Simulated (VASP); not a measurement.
# HfTaN3 (C222_1) in VASP: settings compared

Aim: see how the results for HfTaN3 move with the level of theory and the settings. Levels: PBE, r2SCAN. Tasks: relaxation of cell and atoms, single point.

Everything below comes from runs of VASP 6.6.1. Logs are shortened: lines on timing, memory, paths and dates and some standing lists are left out, and cuts for length are marked.

## Step 1: The structure

The structure is orthorhombic, space group C222_1 (No. 20). The conventional cell has a = 3.059 Å, b = 9.909 Å, c = 7.396 Å, α = 90.00°, β = 90.00°, γ = 90.00°. Around Hf (site symmetry 2) lie 6 N at 2.13 to 2.35 Å. Ta (site symmetry 2) has 6 N at 1.99 to 2.27 Å as nearest neighbours. Around N (site symmetry 2) lie 2 Ta at 2.07 Å and 2 Hf at 2.13 Å. Around N (site symmetry 1) lie 2 Ta at 1.99 to 2.27 Å.

The cell was built by a generator and needn't be a form met in nature.

## Step 2: Relaxation of cell and atoms, PBE

Contents of INCAR:

```
PREC = Accurate
ENCUT = 520
EDIFF = 1E-6
ISMEAR = 0
SIGMA = 0.1
LREAL = F
LASPH = T
NELM = 120
ALGO = Normal
ISIF = 3
LWAVE = F
LCHARG = F
GGA = PE
IBRION = 2
NSW = 90
EDIFFG = -0.01
KPAR = 4
```

Contents of KPOINTS:

```
regular mesh
0
Gamma
  10 10 4
```

Contents of POSCAR:

```
HfTaN3
1.0
    1.5294100100     -4.9545402400      0.0000000000
    1.5294100100      4.9545402400      0.0000000000
    0.0000000000      0.0000000000      7.3963804400
Hf Ta N
2 2 6
Direct
    0.7580767500      0.2419232500      0.2500000000
    0.2419232500      0.7580767500      0.7500000000
    0.4333277300      0.4333277300      0.0000000000
    0.5666722700      0.5666722700      0.5000000000
    0.4079876900      0.5920123100      0.2500000000
    0.5920123100      0.4079876900      0.7500000000
    0.1364363700      0.8578661300      0.0706719400
    0.1421338700      0.8635636300      0.4293280600
    0.8635636300      0.1421338700      0.5706719400
    0.8578661300      0.1364363700      0.9293280600
```

Potentials or basis: VASP PAW PBE potentials, release 64 (Hf_pv, Ta_pv, N).

Launch:

```bash
$ cat potpaw_PBE.64/Hf_pv/POTCAR potpaw_PBE.64/Ta_pv/POTCAR potpaw_PBE.64/N/POTCAR > POTCAR
$ mpirun -np 4 vasp_std > vasp.out
```

OUTCAR:

```text
PREC = Accurate
   ENCUT = 520
   EDIFF = 1E-6
   ISMEAR = 0
   LREAL = F
   LASPH = T
   NELM = 120
   ISIF = 3
   GGA = PE
   IBRION = 2
   NSW = 90
   EDIFFG = -0.01

 ion  position               nearest neighbor table
   1  0.758  0.242  0.250-   5 2.13   5 2.13   7 2.34   8 2.34   7 2.35   8 2.35  10 2.58   9 2.58
                             4 3.16   3 3.16   4 3.30   3 3.30   4 3.49   3 3.49
   2  0.242  0.758  0.750-   6 2.13   6 2.13   9 2.34  10 2.34  10 2.35   9 2.35   8 2.58   7 2.58
                             4 3.16   3 3.16   4 3.30   3 3.30   4 3.49   3 3.49
   3  0.433  0.433  0.000-   7 1.99  10 1.99   5 2.07   6 2.07   7 2.27  10 2.27   1 3.16   2 3.16
                             1 3.30   2 3.30   1 3.49   2 3.49
   4  0.567  0.567  0.500-   8 1.99   9 1.99   5 2.07   6 2.07   8 2.27   9 2.27   1 3.16   2 3.16
                             1 3.30   2 3.30   1 3.49   2 3.49
   5  0.408  0.592  0.250-   3 2.07   4 2.07   1 2.13   1 2.13
   6  0.592  0.408  0.750-   3 2.07   4 2.07   2 2.13   2 2.13
   7  0.136  0.858  0.071-   3 1.99   3 2.27   1 2.34   1 2.35   2 2.58
   8  0.142  0.864  0.429-   4 1.99   4 2.27   1 2.34   1 2.35   2 2.58
   9  0.864  0.142  0.571-   4 1.99   4 2.27   2 2.34   2 2.35   1 2.58
  10  0.858  0.136  0.929-   3 1.99   3 2.27   2 2.34   2 2.35   1 2.58

  LATTYP: Found a base centered orthorhombic cell.
 ALAT       =     3.0588200200
 B/A-ratio  =     3.2395107967
 C/A-ratio  =     2.4180502258

  Lattice vectors:

 A1 = (   1.5294100100,  -4.9545402400,   0.0000000000)
 A2 = (   1.5294100100,   4.9545402400,   0.0000000000)
 A3 = (   0.0000000000,   0.0000000000,   7.3963804400)

Analysis of symmetry for initial positions (statically):
=====================================================================
 Subroutine PRICEL returns:
 Original cell was already a primitive cell.

 Routine SETGRP: Setting up the symmetry group for a
 base centered orthorhombic supercell.

 Subroutine GETGRP returns: Found  4 space group operations
 (whereof  2 operations were pure point group operations)
 out of a pool of  8 trial point group operations.

The static configuration has the point symmetry C_2 .
 The point group associated with its full space group is D_2 .

Analysis of symmetry for dynamics (positions and initial velocities):
=====================================================================
 Subroutine PRICEL returns:
 Original cell was already a primitive cell.

 Routine SETGRP: Setting up the symmetry group for a
 base centered orthorhombic supercell.

 Subroutine GETGRP returns: Found  4 space group operations
 (whereof  2 operations were pure point group operations)
 out of a pool of  8 trial point group operations.

The dynamic configuration has the point symmetry C_2 .
 The point group associated with its full space group is D_2 .

 Subroutine INISYM returns: Found  4 space group operations
 (whereof  2 operations are pure point group operations),
 and found     1 'primitive' translations

----------------------------------------------------------------------------------------

                                     Primitive cell

  volume of cell :     112.0925

  direct lattice vectors                    reciprocal lattice vectors
     1.529410010 -4.954540240  0.000000000     0.326923452 -0.100917537  0.000000000
     1.529410010  4.954540240  0.000000000     0.326923452  0.100917537  0.000000000
     0.000000000  0.000000000  7.396380440     0.000000000  0.000000000  0.135201266

  length of vectors
     5.185225547  5.185225547  7.396380440     0.342145134  0.342145134  0.135201266

  position of ions in fractional coordinates (direct lattice)
     0.758076750  0.241923250  0.250000000
     0.241923250  0.758076750  0.750000000
     0.433327730  0.433327730  0.000000000
     0.566672270  0.566672270  0.500000000
     0.407987690  0.592012310  0.250000000
     0.592012310  0.407987690  0.750000000
     0.136436370  0.857866130  0.070671940
     0.142133870  0.863563630  0.429328060
     0.863563630  0.142133870  0.570671940
     0.857866130  0.136436370  0.929328060

  ion indices of the primitive-cell ions
   primitive index   ion index
                 1           1
                 2           2
                 3           3
                 4           4
                 5           5
                 6           6
                 7           7
                 8           8
                 9           9
                10          10

----------------------------------------------------------------------------------------

 KPOINTS: regular mesh

Automatic generation of k-mesh.
 Grid dimensions read from file:
 generate k-points for:   10   10    4

 Generating k-lattice:

  Cartesian coordinates                     Fractional coordinates (reciprocal lattice)
     0.032692345 -0.010091754  0.000000000     0.100000000  0.000000000  0.000000000
[... 34 lines left out ...]
 SYSTEM =  unknown system
   PREC   = accura    normal or accurate (medium, high low for compatibility)
   ISTART =      0    job   : 0-new  1-cont  2-samecut
   ICHARG =      2    charge: 1-file 2-atom 10-const
   ISPIN  =      1    spin polarized calculation?
   LNONCOLLINEAR =      F non collinear calculations
   LSORBIT =      F    spin-orbit coupling
   LASPH  =      T    aspherical Exc in radial PAW
   ENCUT  =  520.0 eV  38.22 Ry    6.18 a.u.   9.64  9.64 13.75*2*pi/ulx,y,z
   NELM   =    120;   NELMIN=  2; NELMDL= -5     # of ELM steps
   EDIFF  = 0.1E-05   stopping-criterion for ELM
   LREAL  =      F    real-space projection
   EDIFFG = -.1E-01   stopping-criterion for IOM
   NSW    =     90    number of steps for IOM
   IBRION =      2    ionic relax: 0-MD 1-quasi-New 2-CG
   NFREE  =      1    steps in history (QN), initial steepest desc. (CG)
   ISIF   =      3    stress and relaxation
   ISYM   =      2    0-nonsym 1-usesym 2-fastsym
   POTIM  = 0.5000    time-step for ionic-motion
   TEBEG  =    0.0;   TEEND  =   0.0 temperature during run
   PSTRESS=    0.0 pullay stress
   NELECT =      72.0000    total number of electrons
   NUPDOWN=      -1.0000    fix difference up-down
   EMIN   =  10.00;   EMAX   =-10.00  energy-range for DOS
   EFERMI =   0.00;   METHOD = LEGACY
   ISMEAR =     0;   SIGMA  =   0.10  broadening in eV -4-tet -1-fermi 0-gaus
   EFERMI_NEDOS =   21; number of points for ismear=-14 and -15
   IALGO  =     38    algorithm
   IMIX   =      4    mixing-type and parameters
     AMIX     =   0.40;   BMIX     =  1.00
     AMIX_MAG =   1.60;   BMIX_MAG =  1.00
  volume/ion in A,a.u.               =      11.21        75.64
  Fermi-wavevector in a.u.,A,eV,Ry     =   1.412516  2.669269 27.146378  1.995202
  Thomas-Fermi vector in A             =   2.534257
   LORBIT       =      0    0 simple, 1 ext, 2 COOP (PROOUT), +10 PAW based schemes
   GGA     = PE    functional components
   LHFCALC =     F    Hartree Fock is set to
   AEXX    =    0.0000 exact exchange contribution
   IVDW    =     0    specifies the selected vdW correction
   LEPSILON=     F    determine dielectric tensor
   LRPA    =     F    only Hartree local field effects (RPA)
 conjugate gradient relaxation of ions
 non-spin polarized calculation
 Gauss-broadening in eV      SIGMA  =   0.10
  energy-cutoff  :      520.00
  volume of cell :      112.09
 maximum number of plane-waves:      3042
   NGX = 19   NGY = 19   NGZ = 27

--------------------------------------- Ionic step        1  -------------------------------------------

 number of electron      71.9999989 magnetization

 Free energy of the ion-electron system (eV)
  ---------------------------------------------------
  ext. energy  EPLUGINS =         0.00000000
  ---------------------------------------------------
  free energy    TOTEN  =      -106.66199192 eV

  energy without entropy =     -106.66112152  energy(sigma->0) =     -106.66155672

------------------------ aborting loop because EDIFF is reached ----------------------------------------

  FORCE on cell =-STRESS in cart. coord.  units (eV):
  Direction    XX          YY          ZZ          XY          YZ          ZX
  --------------------------------------------------------------------------------------
  -------------------------------------------------------------------------------------
  Total        0.0094152     -0.0361312     -0.0891662      0.0000000      0.0000000      0.0000000
  in kB        0.1345754     -0.5164354     -1.2744843      0.0000000      0.0000000      0.0000000
  external PRESSURE =      -0.5521148 kB  Pullay stress =       0.0000000 kB
[... 117 lines left out ...]
  energy  without entropy=     -106.6619740241  energy(sigma->0) =     -106.66240777

--------------------------------------- Ionic step        4  -------------------------------------------

 number of electron      71.9999989 magnetization

 Free energy of the ion-electron system (eV)
  ---------------------------------------------------
  ext. energy  EPLUGINS =         0.00000000
  ---------------------------------------------------
  free energy    TOTEN  =      -106.66297821 eV

  energy without entropy =     -106.66210978  energy(sigma->0) =     -106.66254400

 E-fermi :   5.9236     XC(G=0): -12.3771

 val. band max:        5.8630420945   @ k =  -0.2000   0.2000   0.0000
 cond. band min:       5.9763019924   @ k =  -0.1000   0.1000   0.0000
 fundamental gap:      0.1132598980
 Fermi energy:         5.9235661731

 k-point     1 :       0.0000    0.0000    0.0000
  band No.  band energies     occupation
      1     -28.9691      2.00000
      2     -28.9513      2.00000
      3     -28.9097      2.00000
      4     -28.8124      2.00000
      5     -28.6611      2.00000
      6     -28.6579      2.00000
[... 1093 lines left out ...]
     42       9.6093      0.00000
     43       9.9482      0.00000

 [... further k-points ...]

------------------------ aborting loop because EDIFF is reached ----------------------------------------

  FORCE on cell =-STRESS in cart. coord.  units (eV):
  Direction    XX          YY          ZZ          XY          YZ          ZX
  --------------------------------------------------------------------------------------
  -------------------------------------------------------------------------------------
  Total       -0.0365390     -0.0581663      0.0142174      0.0000000      0.0000000      0.0000000
  in kB       -0.5222700     -0.8314003      0.2032163      0.0000000      0.0000000      0.0000000
  external PRESSURE =      -0.3834847 kB  Pullay stress =       0.0000000 kB
[... 25 lines left out ...]
  FREE ENERGIE OF THE ION-ELECTRON SYSTEM (eV)
  ---------------------------------------------------
  free  energy   TOTEN  =      -106.6629782103 eV

  energy  without entropy=     -106.6621097817  energy(sigma->0) =     -106.66254400

 reached required accuracy - stopping structural energy minimisation
```

Run time: 4.4 min. Hardware: 4 MPI ranks of Intel Xeon 6975P-C (Granite Rapids), shared host; peak memory 0.57 GiB.

Results:

* Free energy: -106.6630 eV
* Energy gained by relaxing: 0.1 meV/atom
* Ionic steps: 4
* Pressure after relaxing: 0.0 GPa
* Largest force after relaxing: 0.008 eV/Å
* Band gap on the k mesh: none (metal or under the smearing width)

Forces in eV/Å, atoms in the order of the input:
```
Hf   0.000  0.005  0.000
Hf   0.000 -0.005  0.000
Ta  -0.008  0.000  0.000
Ta   0.008  0.000  0.000
N    0.000  0.005  0.000
N    0.000 -0.005  0.000
N    0.000 -0.001  0.002
N    0.000 -0.001 -0.002
N    0.000  0.001  0.002
N    0.000  0.001 -0.002
```

Stress tensor (GPa, compression positive):
```
-0.05  0.00  0.00
 0.00 -0.08  0.00
 0.00  0.00  0.02
```

The path:
```
step  energy change (eV)  largest force (eV/Å)  pressure (GPa)  volume (Å³)
   1              0.0000                0.0766           -0.06       112.09
   2             -0.0008                0.0234            0.07       112.03
   3             -0.0008                0.0234            0.07       112.02
   4             -0.0010                0.0083           -0.04       112.09
```

Final structure:
```
CELL_PARAMETERS angstrom
1.52946 -4.95468 0.00000
1.52946 4.95468 0.00000
0.00000 0.00000 7.39588
ATOMIC_POSITIONS crystal
Hf 0.75840 0.24160 0.25000
Hf 0.24160 0.75840 0.75000
Ta 0.43293 0.43293 0.00000
Ta 0.56707 0.56707 0.50000
N 0.40811 0.59189 0.25000
N 0.59189 0.40811 0.75000
N 0.13642 0.85792 0.07136
N 0.14208 0.86358 0.42864
N 0.86358 0.14208 0.57136
N 0.85792 0.13642 0.92864
```

## Step 3: Relaxation of cell and atoms, PBE

Contents of INCAR:

```
PREC = Accurate
ENCUT = 520
EDIFF = 1E-7
ISMEAR = 0
SIGMA = 0.1
LREAL = F
LASPH = T
NELM = 120
ALGO = Normal
ISIF = 3
LWAVE = F
LCHARG = F
GGA = PE
IBRION = 2
NSW = 60
EDIFFG = -0.005
POTIM = 0.3
KPAR = 4
```

KPOINTS is that of step 2.

Contents of POSCAR:

```
HfTaN3                                  
1.0
    1.5294550123     -4.9546785847      0.0000000000
    1.5294550123      4.9546785847      0.0000000000
    0.0000000000      0.0000000000      7.3958781003
  Hf              Ta              N             
     2     2     6
Direct
     0.7584006310682392    0.2415993689317608    0.2500000000000000
     0.2415993689317608    0.7584006310682392    0.7500000000000000
     0.4329280564127397    0.4329280564127397    0.0000000000000000
     0.5670719435872602    0.5670719435872602    0.5000000000000000
     0.4081100950669163    0.5918899049330837    0.2500000000000000
     0.5918899049330837    0.4081100950669163    0.7500000000000000
     0.1364172762656937    0.8579218876987997    0.0713555957940187
     0.1420781123012002    0.8635827237343062    0.4286444042059813
     0.8635827237343062    0.1420781123012002    0.5713555957940187
     0.8579218876987997    0.1364172762656937    0.9286444042059813
```

Potentials or basis: VASP PAW PBE potentials, release 64 (Hf_pv, Ta_pv, N).

Launch:

```bash
$ cat potpaw_PBE.64/Hf_pv/POTCAR potpaw_PBE.64/Ta_pv/POTCAR potpaw_PBE.64/N/POTCAR > POTCAR
$ mpirun -np 4 vasp_std > vasp.out
```

Run time: 4.2 min. Hardware: 4 MPI ranks of Intel Xeon 6975P-C (Granite Rapids), shared host; peak memory 0.57 GiB.

It converged, with:

```
Free energy                            : -106.6630 eV
Relaxed volume                         : 11.21 Å³/atom
Relaxed cell                           : a = 5.184 Å, b = 5.184 Å, c = 7.397 Å, α = 90.00°, β = 90.00°, γ = 145.69°
Space group after relaxing (to 0.05 Å) : C222_1 (No. 20)
Energy gained by relaxing              : 0.0 meV/atom
Ionic steps                            : 4
Pressure after relaxing                : 0.0 GPa
Band gap on the k mesh                 : none (metal or under the smearing width)
```

Forces on the atoms (eV/Å):
```
Hf   0.000  0.002  0.000
Hf   0.000 -0.002  0.000
Ta  -0.003  0.000  0.000
Ta   0.003  0.000  0.000
N    0.000 -0.001  0.000
N    0.000  0.001  0.000
N   -0.001  0.000  0.002
N    0.001  0.000 -0.002
N    0.001  0.000  0.002
N   -0.001  0.000 -0.002
```

Final structure:
```
Hf Ta N
1.0
     1.52936   -4.95364    0.00000
     1.52936    4.95364    0.00000
     0.00000    0.00000    7.39709
Hf Ta N
2 2 6
Direct
  0.75836 0.24164 0.25000
  0.24164 0.75836 0.75000
  0.43277 0.43277 0.00000
  0.56723 0.56723 0.50000
  0.40809 0.59191 0.25000
  0.59191 0.40809 0.75000
  0.13642 0.85790 0.07139
  0.14210 0.86358 0.42861
  0.86358 0.14210 0.57139
  0.85790 0.13642 0.92861
```

Levels at points of the mesh, in eV from the Fermi level:
| k point | band 34 | band 35 | band 36 | band 37 | band 38 | band 39 |
| --- | --- | --- | --- | --- | --- | --- |
| (0.00, 0.00, 0.00) | -0.66 | -0.41 | 0.09 | 0.77 | 2.07 | 2.52 |
| (0.50, 0.00, 0.00) | -1.48 | -1.35 | -1.12 | 1.78 | 1.93 | 3.06 |
| (0.50, 0.50, 0.00) | -1.59 | -1.31 | -0.43 | -0.12 | 1.31 | 1.60 |
| (0.00, 0.00, 0.50) | -1.21 | -0.54 | -0.54 | 1.33 | 1.33 | 3.14 |
| (0.50, 0.00, 0.50) | -1.65 | -1.30 | -1.30 | 2.21 | 2.21 | 3.01 |
| (0.50, 0.50, 0.50) | -2.03 | -1.17 | -1.17 | 0.68 | 0.68 | 2.88 |

## Step 4: Single point, r2SCAN

Contents of INCAR:

```
PREC = Accurate
ENCUT = 520
EDIFF = 1E-6
ISMEAR = 0
SIGMA = 0.1
LREAL = F
LASPH = T
NELM = 150
ALGO = Normal
ISIF = 2
LWAVE = F
LCHARG = F
METAGGA = R2SCAN
LMIXTAU = T
KPAR = 4
```

KPOINTS is that of step 3.

Contents of POSCAR:

```
HfTaN3                                  
1.0
    1.5293626394     -4.9536385589      0.0000000000
    1.5293626394      4.9536385589      0.0000000000
    0.0000000000      0.0000000000      7.3970867049
  Hf              Ta              N             
     2     2     6
Direct
     0.7583593794135535    0.2416406205864465    0.2500000000000000
     0.2416406205864465    0.7583593794135535    0.7500000000000000
     0.4327737183125713    0.4327737183125713    0.0000000000000000
     0.5672262816874286    0.5672262816874286    0.5000000000000000
     0.4080861342344597    0.5919138657655403    0.2500000000000000
     0.5919138657655403    0.4080861342344597    0.7500000000000000
     0.1364193723906551    0.8579043167494174    0.0713861119552510
     0.1420956832505827    0.8635806276093448    0.4286138880447490
     0.8635806276093448    0.1420956832505827    0.5713861119552510
     0.8579043167494174    0.1364193723906551    0.9286138880447490
```

Launch:

```bash
$ cat potpaw_PBE.64/Hf_pv/POTCAR potpaw_PBE.64/Ta_pv/POTCAR potpaw_PBE.64/N/POTCAR > POTCAR
$ mpirun -np 4 vasp_std > vasp.out
```

It took 6.9 min on 4 MPI ranks of Intel Xeon 6975P-C (Granite Rapids), shared host; peak memory 0.59 GiB.

Results (log left out):

```
Free energy            : -258.0551 eV
Pressure               : -4.2 GPa
Largest force          : 0.226 eV/Å
Band gap on the k mesh : none (metal or under the smearing width)
```

Forces on the atoms (eV/Å):
```
Hf   0.000 -0.129  0.000
Hf   0.000  0.129  0.000
Ta  -0.209  0.000  0.000
Ta   0.209  0.000  0.000
N    0.000  0.122  0.000
N    0.000 -0.122  0.000
N    0.116  0.171 -0.092
N   -0.116  0.171  0.092
N   -0.116 -0.171 -0.092
N    0.116 -0.171  0.092
```

Stress tensor (GPa, compression positive):
```
-4.80  0.00  0.00
 0.00 -4.44  0.00
 0.00  0.00 -3.48
```

Levels at points of the mesh, in eV from the Fermi level:
```tsv
k point	band 33	band 34	band 35	band 36	band 37	band 38	band 39	band 40
(0.00, 0.00, 0.00)	-1.06	-0.80	-0.53	0.00	0.91	2.24	2.72	3.19
(0.50, 0.00, 0.00)	-2.12	-1.66	-1.54	-1.25	1.96	2.12	3.27	3.80
(0.50, 0.50, 0.00)	-1.93	-1.77	-1.40	-0.56	-0.01	1.48	1.84	2.62
(0.00, 0.00, 0.50)	-1.36	-1.36	-0.66	-0.66	1.48	1.48	3.34	3.34
(0.50, 0.00, 0.50)	-1.82	-1.82	-1.41	-1.41	2.41	2.41	3.25	3.25
(0.50, 0.50, 0.50)	-2.22	-2.22	-1.30	-1.30	0.80	0.80	3.08	3.08
```

Caveat: the PAW data sets were made with another functional, which shifts forces and pressure a little.
